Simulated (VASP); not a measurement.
# InGaO (P6_3/mmc) in VASP: further runs, part 2 of 2

VASP 6.6.1. Earlier steps stand in the parts before.

**3. Relaxation of cell and atoms, PBE**

This run uses another cell than the first one, of 16.39 Å³/atom, 0.923 times its volume.

Input file INCAR:

```
SYSTEM = InGaO
ALGO     = Fast           ! electronic algorithm
EDIFF    = 1E-4           ! SCF threshold, eV
EDIFFG   = -0.08          ! ionic threshold
ENCUT    = 520            ! plane-wave cutoff, eV
GGA      = PE             ! functional
IBRION   = 2              ! ionic algorithm
ISIF     = 3              ! what is computed and relaxed
ISMEAR   = 0              ! smearing method
LASPH    = .True.         ! aspherical terms in the spheres
LCHARG   = .False.        ! write CHGCAR
LREAL    = .False.        ! projectors in reciprocal space
LWAVE    = .False.        ! write WAVECAR
NELM     = 60             ! most SCF steps
NSW      = 24             ! ionic steps
PREC     = Normal         ! precision mode
SIGMA    = 0.15           ! smearing width, eV
```

Input file KPOINTS:

```
k-points
0
Gamma
  4 4 2
  0 0 0
```

Input file POSCAR:

```
InGaO
1.0
    3.9669376000      0.0000000000      0.0000000000
   -1.9834688000      3.4354687400      0.0000000000
    0.0000000000      0.0000000000      7.2180156500
In Ga O
2 2 2
Direct
    0.0000000000      0.0000000000      0.5000000000
    0.0000000000      0.0000000000      0.0000000000
    0.3333333300      0.6666666700      0.7500000000
    0.6666666700      0.3333333300      0.2500000000
    0.6666666700      0.3333333300      0.7500000000
    0.3333333300      0.6666666700      0.2500000000
```

Potentials or basis: VASP PAW PBE potentials, release 64 (In_d, Ga_d, O).

The run is started by

```sh
$ cat potpaw_PBE.64/In_d/POTCAR potpaw_PBE.64/Ga_d/POTCAR potpaw_PBE.64/O/POTCAR > POTCAR
$ mpirun -np 1 vasp_std > vasp.out
```

OUTCAR:

```text
SYSTEM = InGaO
   EDIFF = 1E-4
   EDIFFG = -0.08
   ENCUT = 520
   GGA = PE
   IBRION = 2
   ISIF = 3
   ISMEAR = 0
   LASPH = .True.
   LREAL = .False.
   NELM = 60
   NSW = 24
   PREC = Normal

 ion  position               nearest neighbor table
   1  0.000  0.000  0.500-   3 2.92   4 2.92   5 2.92   6 2.92   4 2.92   5 2.92   3 2.92   6 2.92
                             4 2.92   5 2.92   3 2.92   6 2.92   2 3.61   2 3.61
   2  0.000  0.000  0.000-   3 2.92   4 2.92   5 2.92   6 2.92   4 2.92   5 2.92   3 2.92   6 2.92
                             4 2.92   5 2.92   3 2.92   6 2.92   1 3.61   1 3.61
   3  0.333  0.667  0.750-   5 2.29   5 2.29   5 2.29   1 2.92   2 2.92   2 2.92   1 2.92   2 2.92
                             1 2.92
   4  0.667  0.333  0.250-   6 2.29   6 2.29   6 2.29   1 2.92   2 2.92   1 2.92   2 2.92   1 2.92
                             2 2.92
   5  0.667  0.333  0.750-   3 2.29   3 2.29   3 2.29   1 2.92   2 2.92   1 2.92   2 2.92   1 2.92
                             2 2.92
   6  0.333  0.667  0.250-   4 2.29   4 2.29   4 2.29   1 2.92   2 2.92   2 2.92   1 2.92   2 2.92
                             1 2.92

  LATTYP: Found a hexagonal cell.
 ALAT       =     3.9669376000
 C/A-ratio  =     1.8195435315

  Lattice vectors:

 A1 = (   3.9669376000,   0.0000000000,   0.0000000000)
 A2 = (  -1.9834688000,   3.4354687400,   0.0000000000)
 A3 = (   0.0000000000,   0.0000000000,   7.2180156500)

Analysis of symmetry for initial positions (statically):
=====================================================================
 Subroutine PRICEL returns:
 Original cell was already a primitive cell.

 Routine SETGRP: Setting up the symmetry group for a
 hexagonal supercell.

 Subroutine GETGRP returns: Found 24 space group operations
 (whereof 12 operations were pure point group operations)
 out of a pool of 24 trial point group operations.

The static configuration has the point symmetry D_3d.
 The point group associated with its full space group is D_6h.

Analysis of symmetry for dynamics (positions and initial velocities):
=====================================================================
 Subroutine PRICEL returns:
 Original cell was already a primitive cell.

 Routine SETGRP: Setting up the symmetry group for a
 hexagonal supercell.

 Subroutine GETGRP returns: Found 24 space group operations
 (whereof 12 operations were pure point group operations)
 out of a pool of 24 trial point group operations.

The dynamic configuration has the point symmetry D_3d.
 The point group associated with its full space group is D_6h.

 Subroutine INISYM returns: Found 24 space group operations
 (whereof 12 operations are pure point group operations),
 and found     1 'primitive' translations

----------------------------------------------------------------------------------------

                                     Primitive cell

  volume of cell :      98.3692

  direct lattice vectors                    reciprocal lattice vectors
     3.966937600  0.000000000  0.000000000     0.252083622  0.145540547  0.000000000
    -1.983468800  3.435468740  0.000000000     0.000000000  0.291081094  0.000000000
     0.000000000  0.000000000  7.218015650     0.000000000  0.000000000  0.138542232

  length of vectors
     3.966937600  3.966937603  7.218015650     0.291081094  0.291081094  0.138542232

  position of ions in fractional coordinates (direct lattice)
     0.000000000  0.000000000  0.500000000
     0.000000000  0.000000000  0.000000000
[... 50 lines left out ...]
   k-points           NKPTS =      8   k-points in BZ     NKDIM =      8   number of bands    NBANDS=     38
   number of dos      NEDOS =    301   number of ions     NIONS =      6
   total plane-waves  NPLWV =  23040
   dimension x,y,z NGX =    24 NGY =   24 NGZ =   40
   dimension x,y,z NGXF=    48 NGYF=   48 NGZF=   80
   ions per type =               2   2   2
   NGX,Y,Z   is equivalent  to a cutoff of  10.06, 10.06,  9.21 a.u.
   NGXF,Y,Z  is equivalent  to a cutoff of  20.12, 20.12, 18.43 a.u.
 SYSTEM =  InGaO
   PREC   = normal    normal or accurate (medium, high low for compatibility)
   ISTART =      0    job   : 0-new  1-cont  2-samecut
   ICHARG =      2    charge: 1-file 2-atom 10-const
   ISPIN  =      1    spin polarized calculation?
   LNONCOLLINEAR =      F non collinear calculations
   LSORBIT =      F    spin-orbit coupling
   LASPH  =      T    aspherical Exc in radial PAW
   ENCUT  =  520.0 eV  38.22 Ry    6.18 a.u.   7.38  7.38 13.42*2*pi/ulx,y,z
   NELM   =     60;   NELMIN=  2; NELMDL= -5     # of ELM steps
   EDIFF  = 0.1E-03   stopping-criterion for ELM
   LREAL  =      F    real-space projection
   EDIFFG = -.8E-01   stopping-criterion for IOM
   NSW    =     24    number of steps for IOM
   IBRION =      2    ionic relax: 0-MD 1-quasi-New 2-CG
   NFREE  =      1    steps in history (QN), initial steepest desc. (CG)
   ISIF   =      3    stress and relaxation
   ISYM   =      2    0-nonsym 1-usesym 2-fastsym
   POTIM  = 0.5000    time-step for ionic-motion
   TEBEG  =    0.0;   TEEND  =   0.0 temperature during run
   PSTRESS=    0.0 pullay stress
   NELECT =      64.0000    total number of electrons
   NUPDOWN=      -1.0000    fix difference up-down
   EMIN   =  10.00;   EMAX   =-10.00  energy-range for DOS
   EFERMI =   0.00;   METHOD = LEGACY
   ISMEAR =     0;   SIGMA  =   0.15  broadening in eV -4-tet -1-fermi 0-gaus
   EFERMI_NEDOS =   21; number of points for ismear=-14 and -15
   IALGO  =     68    algorithm
   IMIX   =      4    mixing-type and parameters
     AMIX     =   0.40;   BMIX     =  1.00
     AMIX_MAG =   1.60;   BMIX_MAG =  1.00
  volume/ion in A,a.u.               =      16.39       110.64
  Fermi-wavevector in a.u.,A,eV,Ry     =   1.418562  2.680694 27.379264  2.012319
  Thomas-Fermi vector in A             =   2.539675
   LORBIT       =      0    0 simple, 1 ext, 2 COOP (PROOUT), +10 PAW based schemes
   GGA     = PE    functional components
   LHFCALC =     F    Hartree Fock is set to
   AEXX    =    0.0000 exact exchange contribution
   IVDW    =     0    specifies the selected vdW correction
   LEPSILON=     F    determine dielectric tensor
   LRPA    =     F    only Hartree local field effects (RPA)
 conjugate gradient relaxation of ions
 non-spin polarized calculation
 RMM-DIIS sequential band-by-band and
 Gauss-broadening in eV      SIGMA  =   0.15
  energy-cutoff  :      520.00
  volume of cell :       98.37
 maximum number of plane-waves:      2678
   NGX = 15   NGY = 15   NGZ = 27

--------------------------------------- Ionic step        1  -------------------------------------------

 number of electron      64.0000109 magnetization

 Free energy of the ion-electron system (eV)
  ---------------------------------------------------
  ext. energy  EPLUGINS =         0.00000000
  ---------------------------------------------------
  free energy    TOTEN  =       -21.62459367 eV

  energy without entropy =      -21.60572426  energy(sigma->0) =      -21.61515896

------------------------ aborting loop because EDIFF is reached ----------------------------------------

  FORCE on cell =-STRESS in cart. coord.  units (eV):
  Direction    XX          YY          ZZ          XY          YZ          ZX
  --------------------------------------------------------------------------------------
  -------------------------------------------------------------------------------------
  Total        4.1394966      4.1394966      7.0099779      0.0000000      0.0000000      0.0000000
  in kB       67.4215796     67.4215797    114.1742162      0.0000000      0.0000000      0.0000000
  external PRESSURE =      83.0057918 kB  Pullay stress =       0.0000000 kB
[... 101 lines left out ...]
  FREE ENERGIE OF THE ION-ELECTRON SYSTEM (eV)
  ---------------------------------------------------
  free  energy   TOTEN  =       -21.9764714879 eV

  energy  without entropy=      -21.9629994557  energy(sigma->0) =      -21.96973547

[... ionic steps 4 to 13 ...]

--------------------------------------- Ionic step       14  -------------------------------------------

 number of electron      63.9999895 magnetization

------------------------ aborting loop because EDIFF is reached ----------------------------------------
[... 75 lines left out ...]
--------------------------------------- Ionic step       16  -------------------------------------------

 number of electron      63.9999875 magnetization

 Free energy of the ion-electron system (eV)
  ---------------------------------------------------
  ext. energy  EPLUGINS =         0.00000000
  ---------------------------------------------------
  free energy    TOTEN  =       -23.02243187 eV

  energy without entropy =      -22.97587621  energy(sigma->0) =      -22.99915404

 E-fermi :   6.5605     XC(G=0): -10.6656

 val. band max:        6.4984303266   @ k =   0.2500   0.2500   0.0000
 cond. band min:       6.5739582011   @ k =   0.5000   0.0000   0.0000
 fundamental gap:      0.0755278745
 Fermi energy:         6.5605344566

 k-point     1 :       0.0000    0.0000    0.0000
  band No.  band energies     occupation
      1     -13.2520      2.00000
      2     -13.2287      2.00000
      3      -8.9996      2.00000
      4      -8.9996      2.00000
      5      -8.9924      2.00000
      6      -8.9924      2.00000
[... 350 lines left out ...]
  FREE ENERGIE OF THE ION-ELECTRON SYSTEM (eV)
  ---------------------------------------------------
  free  energy   TOTEN  =       -23.0224318711 eV

  energy  without entropy=      -22.9758762102  energy(sigma->0) =      -22.99915404

 reached required accuracy - stopping structural energy minimisation
```

Wall time 6.1 min (1 thread of Intel Xeon Platinum 8259CL at 2.50GHz (Skylake/Cascade Lake), shared host); peak memory 0.18 GiB.

What came out:

```
Free energy                            : -23.0224 eV
Relaxed volume                         : 17.44 Å³/atom
Relaxed cell                           : a = 3.533 Å, b = 3.533 Å, c = 9.680 Å, α = 90.00°, β = 90.00°, γ = 120.00°
Space group after relaxing (to 0.05 Å) : P6_3/mmc (No. 194)
Energy gained by relaxing              : 233.0 meV/atom
Ionic steps                            : 16
Pressure after relaxing                : -0.1 GPa
Band gap on the k mesh                 : none (metal or under the smearing width)
```

Stress tensor (GPa, compression positive):
```
-0.14  0.00  0.00
 0.00 -0.14  0.00
 0.00  0.00 -0.03
```

Step by step:
| step | energy change (eV) | largest force (eV/Å) | pressure (GPa) | volume (Å³) |
| --- | --- | --- | --- | --- |
| 1 | 0.0000 | 0.0000 | 8.30 | 98.37 |
| 2 | -0.3499 | 0.0000 | -0.17 | 110.95 |
| 3 | -0.3519 | 0.0000 | -0.19 | 111.80 |
| 4 | -0.3496 | 0.0000 | -1.30 | 113.51 |
| 5 | -0.3520 | 0.0000 | -0.99 | 112.46 |
| 6 | -0.3521 | 0.0000 | -0.44 | 112.16 |
| 7 | -0.4258 | 0.0000 | -0.62 | 112.39 |
| 8 | -0.6697 | 0.0000 | -0.96 | 112.66 |
| 9 | -1.2032 | 0.0000 | -2.59 | 111.45 |
| 10 | 0.0400 | 0.0000 | 0.52 | 103.05 |
| 11 | -1.3088 | 0.0000 | -2.64 | 110.71 |
| 12 | -1.3538 | 0.0000 | -2.54 | 109.54 |
| 13 | -1.3498 | 0.0000 | -2.65 | 110.06 |
| 14 | -1.3303 | 0.0000 | 2.87 | 101.68 |
| 15 | -1.3909 | 0.0000 | -0.70 | 105.95 |
| 16 | -1.3978 | 0.0000 | -0.10 | 104.66 |

Final structure:
```
In Ga O
1.0
     3.53336    0.00000    0.00000
    -1.76668    3.05998    0.00000
     0.00000    0.00000    9.68027
In Ga O
2 2 2
Direct
  0.00000 0.00000 0.50000
  0.00000 0.00000 0.00000
  0.33333 0.66667 0.75000
  0.66667 0.33333 0.25000
  0.66667 0.33333 0.75000
  0.33333 0.66667 0.25000
```

Levels at points of the mesh, in eV from the Fermi level:
```tsv
k point	band 29	band 30	band 31	band 32	band 33	band 34	band 35	band 36
(0.00, 0.00, 0.00)	-4.53	-4.53	-2.47	-1.02	1.03	5.17	5.17	5.44
(0.50, 0.00, 0.00)	-3.23	-3.04	-2.32	-1.50	0.01	1.30	2.23	2.38
(0.00, 0.00, 0.50)	-4.53	-4.53	-1.89	-1.89	2.78	2.78	5.52	5.52
(0.50, 0.00, 0.50)	-3.61	-3.61	-1.32	-1.32	0.10	0.10	2.21	2.21
```

Caveat: the k mesh is coarse (spacing up to 0.46 Å⁻¹), so the values aren't converged; the relaxation stopped at a loose force limit of 0.08 eV/Å, so its end isn't a converged minimum.
